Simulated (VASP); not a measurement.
# NaLiCl2 (R-3m) in VASP: single point with PBE

Aim: the single point of NaLiCl2 with PBE.

Program: VASP 6.6.1. These are calculated values, not measurements. Logs are shortened: lines on timing, memory, paths and dates and some standing lists are left out, and cuts for length are marked.

### Step 1. The crystal as given

Symmetry: R-3m, No. 166, trigonal system. The conventional cell has a = 3.826 Å, b = 3.826 Å, c = 18.958 Å, α = 90.00°, β = 90.00°, γ = 120.00°. Li (site symmetry -3m) is surrounded by 6 Cl at 2.64 Å. Around Na (site symmetry -3m) lie 6 Cl at 2.80 Å. Around Cl (site symmetry 3m) lie 3 Li at 2.64 Å and 3 Na at 2.80 Å.

The cell was built by a generator and needn't be a form met in nature.

### Step 2. Single point, PBE

The input, INCAR:

```
SYSTEM = NaLiCl2
PREC = Accurate
ENCUT = 520
EDIFF = 1E-7
ISMEAR = 0
SIGMA = 0.01
LREAL = .False.
LASPH = .True.
NELM = 100
ALGO = Normal
ISIF = 2
LWAVE = .False.
LCHARG = .False.
GGA = PE
NBANDS = 20
```

The input, KPOINTS:

```
Automatic mesh
0
Gamma
  8 8 8
  0 0 0
```

The input, POSCAR:

```
NaLiCl2
1.0
    1.9127504455      1.1043269846      6.3192020792
   -1.9127504455      1.1043269846      6.3192020792
    0.0000000000     -2.2086539692      6.3192020792
Li Na Cl
1 1 2
Direct
    0.5000000000      0.5000000000      0.5000000000
    0.0000000000      0.0000000000      0.0000000000
    0.7572887687      0.7572887687      0.7572887687
    0.2427112313      0.2427112313      0.2427112313
```

Potentials or basis: VASP PAW PBE potentials, release 64 (Li_sv, Na_pv, Cl).

Command:

```sh
cat potpaw_PBE.64/Li_sv/POTCAR potpaw_PBE.64/Na_pv/POTCAR potpaw_PBE.64/Cl/POTCAR > POTCAR
mpirun -np 1 vasp_std > vasp.out
```

OUTCAR:

```text
SYSTEM = NaLiCl2
   PREC = Accurate
   ENCUT = 520
   EDIFF = 1E-7
   ISMEAR = 0
   LREAL = .False.
   LASPH = .True.
   NELM = 100
   ISIF = 2
   GGA = PE

 ion  position               nearest neighbor table
   1  0.500  0.500  0.500-
   2  0.000  0.000  0.000-
   3  0.757  0.757  0.757-
   4  0.243  0.243  0.243-

  LATTYP: Found a trigonal (rhomboedric) cell.
 ALAT       =     6.6940620906
 COS(alpha) =     0.8367071584

  Lattice vectors:

 A1 = (   1.9127504455,   1.1043269846,   6.3192020792)
 A2 = (  -1.9127504455,   1.1043269846,   6.3192020792)
 A3 = (   0.0000000000,  -2.2086539692,   6.3192020792)

Analysis of symmetry for initial positions (statically):
=====================================================================
 Subroutine PRICEL returns:
 Original cell was already a primitive cell.

 Routine SETGRP: Setting up the symmetry group for a
 trigonal (rhombohedral) supercell.

 Subroutine GETGRP returns: Found 12 space group operations
 (whereof 12 operations were pure point group operations)
 out of a pool of 12 trial point group operations.

The static configuration has the point symmetry D_3d.

Analysis of symmetry for dynamics (positions and initial velocities):
=====================================================================
 Subroutine PRICEL returns:
 Original cell was already a primitive cell.

 Routine SETGRP: Setting up the symmetry group for a
 trigonal (rhombohedral) supercell.

 Subroutine GETGRP returns: Found 12 space group operations
 (whereof 12 operations were pure point group operations)
 out of a pool of 12 trial point group operations.

The dynamic configuration has the point symmetry D_3d.

 Subroutine INISYM returns: Found 12 space group operations
 (whereof 12 operations are pure point group operations),
 and found     1 'primitive' translations

----------------------------------------------------------------------------------------

                                     Primitive cell

  volume of cell :      80.0884

  direct lattice vectors                    reciprocal lattice vectors
     1.912750445  1.104326985  6.319202079     0.261403677  0.150921483  0.052749276
    -1.912750445  1.104326985  6.319202079    -0.261403677  0.150921483  0.052749276
     0.000000000 -2.208653969  6.319202079     0.000000000 -0.301842967  0.052749276

  length of vectors
     6.694062091  6.694062091  6.694062091     0.306417465  0.306417465  0.306417465

  position of ions in fractional coordinates (direct lattice)
     0.500000000  0.500000000  0.500000000
     0.000000000  0.000000000  0.000000000
     0.757288769  0.757288769  0.757288769
     0.242711231  0.242711231  0.242711231

  ion indices of the primitive-cell ions
   primitive index   ion index
                 1           1
                 2           2
                 3           3
                 4           4

----------------------------------------------------------------------------------------

 KPOINTS: Automatic mesh

Automatic generation of k-mesh.
 Grid dimensions read from file:
 generate k-points for:    8    8    8

 Generating k-lattice:

  Cartesian coordinates                     Fractional coordinates (reciprocal lattice)
     0.032675460  0.018865185  0.006593659     0.125000000 -0.000000000  0.000000000
    -0.032675460  0.018865185  0.006593659    -0.000000000  0.125000000  0.000000000
     0.000000000 -0.037730371  0.006593659     0.000000000  0.000000000  0.125000000

  Length of vectors
     0.038302183  0.038302183  0.038302183

  Shift w.r.t. Gamma in fractional coordinates (k-lattice)
     0.000000000  0.000000000  0.000000000

 Subroutine IBZKPT returns following result:
 ===========================================

 Found     65 irreducible k-points:

 Following reciprocal coordinates:
            Coordinates               Weight
  0.000000  0.000000  0.000000      1.000000
  0.125000 -0.000000  0.000000      6.000000
  0.250000 -0.000000  0.000000      6.000000
  0.375000 -0.000000  0.000000      6.000000
  0.500000 -0.000000  0.000000      3.000000
  0.125000  0.125000  0.000000      6.000000
[... 16 lines left out ...]
  0.250000  0.125000  0.125000      6.000000
  0.375000  0.125000  0.125000      6.000000
 [... further k-points ...]
   k-points           NKPTS =     65   k-points in BZ     NKDIM =     65   number of bands    NBANDS=     20
   number of dos      NEDOS =    301   number of ions     NIONS =      4
   total plane-waves  NPLWV = 125000
   dimension x,y,z NGX =    50 NGY =   50 NGZ =   50
   dimension x,y,z NGXF=   100 NGYF=  100 NGZF=  100
   ions per type =               1   1   2
   NGX,Y,Z   is equivalent  to a cutoff of  12.42, 12.42, 12.42 a.u.
   NGXF,Y,Z  is equivalent  to a cutoff of  24.83, 24.83, 24.83 a.u.
 SYSTEM =  NaLiCl2
   PREC   = accura    normal or accurate (medium, high low for compatibility)
   ISTART =      0    job   : 0-new  1-cont  2-samecut
   ICHARG =      2    charge: 1-file 2-atom 10-const
   ISPIN  =      1    spin polarized calculation?
   LNONCOLLINEAR =      F non collinear calculations
   LSORBIT =      F    spin-orbit coupling
   LASPH  =      T    aspherical Exc in radial PAW
   ENCUT  =  520.0 eV  38.22 Ry    6.18 a.u.  12.45 12.45 12.45*2*pi/ulx,y,z
   NELM   =    100;   NELMIN=  2; NELMDL= -5     # of ELM steps
   EDIFF  = 0.1E-06   stopping-criterion for ELM
   LREAL  =      F    real-space projection
   EDIFFG = 0.1E-05   stopping-criterion for IOM
   NSW    =      0    number of steps for IOM
   IBRION =     -1    ionic relax: 0-MD 1-quasi-New 2-CG
   NFREE  =      0    steps in history (QN), initial steepest desc. (CG)
   ISIF   =      2    stress and relaxation
   ISYM   =      2    0-nonsym 1-usesym 2-fastsym
   POTIM  = 0.5000    time-step for ionic-motion
   TEBEG  =    0.0;   TEEND  =   0.0 temperature during run
   PSTRESS=    0.0 pullay stress
   NELECT =      24.0000    total number of electrons
   NUPDOWN=      -1.0000    fix difference up-down
   EMIN   =  10.00;   EMAX   =-10.00  energy-range for DOS
   EFERMI =   0.00;   METHOD = LEGACY
   ISMEAR =     0;   SIGMA  =   0.01  broadening in eV -4-tet -1-fermi 0-gaus
   EFERMI_NEDOS =   21; number of points for ismear=-14 and -15
   IALGO  =     38    algorithm
   IMIX   =      4    mixing-type and parameters
     AMIX     =   0.40;   BMIX     =  1.00
     AMIX_MAG =   1.60;   BMIX_MAG =  1.00
  volume/ion in A,a.u.               =      20.02       135.12
  Fermi-wavevector in a.u.,A,eV,Ry     =   1.095524  2.070241 16.329357  1.200174
  Thomas-Fermi vector in A             =   2.231850
   LORBIT       =      0    0 simple, 1 ext, 2 COOP (PROOUT), +10 PAW based schemes
   GGA     = PE    functional components
   LHFCALC =     F    Hartree Fock is set to
   AEXX    =    0.0000 exact exchange contribution
   IVDW    =     0    specifies the selected vdW correction
   LEPSILON=     F    determine dielectric tensor
   LRPA    =     F    only Hartree local field effects (RPA)
 non-spin polarized calculation
 Gauss-broadening in eV      SIGMA  =   0.01
  energy-cutoff  :      520.00
  volume of cell :       80.09
 maximum number of plane-waves:      2175
 NGX is ok and might be reduce to    50
   NGX = 25   NGY = 25   NGZ = 25

 number of electron      24.0000001 magnetization

 Free energy of the ion-electron system (eV)
  ---------------------------------------------------
  ext. energy  EPLUGINS =         0.00000000
  ---------------------------------------------------
  free energy    TOTEN  =       -14.09920968 eV

  energy without entropy =      -14.09920968  energy(sigma->0) =      -14.09920968

 E-fermi :  -0.2185     XC(G=0):  -8.3405

 val. band max:       -0.2656660148   @ k =   0.0000   0.0000   0.0000
 cond. band min:       5.1706124607   @ k =   0.0000   0.0000   0.0000
 fundamental gap:      5.4362784754
 Fermi energy:        -0.2184660184

 k-point     1 :       0.0000    0.0000    0.0000
  band No.  band energies     occupation
      1     -43.8400      2.00000
      2     -21.2108      2.00000
      3     -21.2085      2.00000
      4     -21.2085      2.00000
      5     -13.2075      2.00000
      6     -12.7685      2.00000
[... 12 lines left out ...]
     19      11.2574      0.00000
     20      12.1448      0.00000

 k-point     2 :       0.1250   -0.0000    0.0000
  band No.  band energies     occupation
      1     -43.8399      2.00000
      2     -21.2128      2.00000
      3     -21.2095      2.00000
      4     -21.2094      2.00000
      5     -13.1547      2.00000
      6     -12.7474      2.00000
[... 12 lines left out ...]
     19      11.4723      0.00000
     20      11.9064      0.00000

 k-point     3 :       0.2500   -0.0000    0.0000
  band No.  band energies     occupation
      1     -43.8396      2.00000
      2     -21.2231      2.00000
      3     -21.2115      2.00000
      4     -21.2064      2.00000
      5     -13.0183      2.00000
      6     -12.7002      2.00000
[... 12 lines left out ...]
     19      10.6816      0.00000
     20      11.8996      0.00000

 k-point     4 :       0.3750   -0.0000    0.0000
  band No.  band energies     occupation
      1     -43.8393      2.00000
      2     -21.2332      2.00000
      3     -21.2137      2.00000
      4     -21.2033      2.00000
      5     -12.8597      2.00000
      6     -12.6675      2.00000
[... 12 lines left out ...]
     19      10.6261      0.00000
     20      12.2675      0.00000

 k-point     5 :       0.5000   -0.0000    0.0000
  band No.  band energies     occupation
      1     -43.8392      2.00000
      2     -21.2374      2.00000
      3     -21.2145      2.00000
      4     -21.2020      2.00000
      5     -12.7741      2.00000
      6     -12.6714      2.00000
[... 12 lines left out ...]
     19      10.6420      0.00000
     20      12.3518      0.00000

 k-point     6 :       0.1250    0.1250    0.0000
  band No.  band energies     occupation
      1     -43.8399      2.00000
      2     -21.2128      2.00000
      3     -21.2095      2.00000
      4     -21.2094      2.00000
      5     -13.1505      2.00000
      6     -12.7522      2.00000
[... 12 lines left out ...]
     19      11.4334      0.00000
     20      11.8313      0.00000

 k-point     7 :       0.2500    0.1250    0.0000
  band No.  band energies     occupation
      1     -43.8397      2.00000
      2     -21.2196      2.00000
      3     -21.2115      2.00000
      4     -21.2073      2.00000
      5     -13.0531      2.00000
      6     -12.7207      2.00000
[... 12 lines left out ...]
     19      11.1309      0.00000
     20      11.5377      0.00000
[... 277 lines left out ...]
 k-point    20 :      -0.3750    0.3750    0.0000
  band No.  band energies     occupation
      1     -43.8391      2.00000
      2     -21.2318      2.00000
      3     -21.2237      2.00000
      4     -21.2012      2.00000
      5     -12.7210      2.00000
      6     -12.6651      2.00000
[... 12 lines left out ...]
     19      10.8593      0.00000
     20      11.9309      0.00000

 k-point    21 :       0.5000    0.5000    0.0000
  band No.  band energies     occupation
      1     -43.8392      2.00000
      2     -21.2374      2.00000
      3     -21.2145      2.00000
      4     -21.2021      2.00000
      5     -12.7858      2.00000
      6     -12.6568      2.00000
[... 12 lines left out ...]
     19      11.3731      0.00000
     20      13.9496      0.00000

 k-point    22 :       0.1250    0.1250    0.1250
  band No.  band energies     occupation
      1     -43.8400      2.00000
      2     -21.2109      2.00000
      3     -21.2085      2.00000
      4     -21.2085      2.00000
      5     -13.1937      2.00000
      6     -12.7846      2.00000
[... 12 lines left out ...]
     19      11.3194      0.00000
     20      11.9780      0.00000

 k-point    23 :       0.2500    0.1250    0.1250
  band No.  band energies     occupation
      1     -43.8399      2.00000
      2     -21.2128      2.00000
      3     -21.2096      2.00000
      4     -21.2094      2.00000
      5     -13.1336      2.00000
      6     -12.7716      2.00000
[... 12 lines left out ...]
     19      11.6293      0.00000
     20      11.7964      0.00000

 k-point    24 :       0.3750    0.1250    0.1250
  band No.  band energies     occupation
      1     -43.8396      2.00000
      2     -21.2231      2.00000
      3     -21.2115      2.00000
      4     -21.2065      2.00000
      5     -12.9956      2.00000
      6     -12.7255      2.00000
[... 12 lines left out ...]
     19      10.4097      0.00000
     20      12.1940      0.00000

 [... further k-points ...]
[... 5 lines left out ...]
  --------------------------------------------------------------------------------------
  -------------------------------------------------------------------------------------
  Total       -0.0374997     -0.0374997     -0.0378178      0.0000000      0.0000000      0.0000000
  in kB       -0.7501864     -0.7501864     -0.7565498      0.0000000      0.0000000      0.0000000
  external PRESSURE =      -0.7523076 kB  Pullay stress =       0.0000000 kB

 VOLUME and BASIS-vectors are now :
 -----------------------------------------------------------------------------
  energy-cutoff  :      520.00
  volume of cell :       80.09
      direct lattice vectors                 reciprocal lattice vectors
     1.912750445  1.104326985  6.319202079     0.261403677  0.150921483  0.052749276
    -1.912750445  1.104326985  6.319202079    -0.261403677  0.150921483  0.052749276
     0.000000000 -2.208653969  6.319202079     0.000000000 -0.301842967  0.052749276

 POSITION                                       TOTAL-FORCE (eV/Angst)
 -----------------------------------------------------------------------------------
      0.00000      0.00000      9.47880         0.000000     -0.000000     -0.000000
      0.00000      0.00000      0.00000         0.000000     -0.000000     -0.000000
      0.00000      0.00000     14.35638         0.000000     -0.000000     -0.001700
      0.00000      0.00000      4.60122         0.000000      0.000000      0.001700
 -----------------------------------------------------------------------------------
    total drift:                                0.000000      0.000000     -0.000000

  FREE ENERGIE OF THE ION-ELECTRON SYSTEM (eV)
  ---------------------------------------------------
  free  energy   TOTEN  =       -14.0992096773 eV

  energy  without entropy=      -14.0992096773  energy(sigma->0) =      -14.09920968
```

It took 1.8 min on 1 thread of Intel Xeon 6975P-C (Granite Rapids), shared host; peak memory 0.37 GiB.

What came out:

- Free energy: -14.0992 eV
- Band gap on the k mesh: 5.44 eV, direct

Levels at points of the mesh, in eV from the valence-band top:
```
           k point  band 10  band 11  band 12  band 13  band 14  band 15
(0.00, 0.00, 0.00)    -0.01     0.00     0.00     5.44     6.93     9.97
(0.50, 0.00, 0.00)    -0.78    -0.72    -0.36     7.97     8.33     9.06
(0.50, 0.50, 0.00)    -0.78    -0.27    -0.24     6.99     7.60     8.16
(0.50, 0.50, 0.50)    -0.16    -0.10    -0.10     6.47     7.15     9.15
```

Caveat: the cutoff is under 1.25 times the usual one of these potentials, so pressure, stress and relaxed cells hold a basis-set (Pulay) error. A k mesh can miss the band edges.
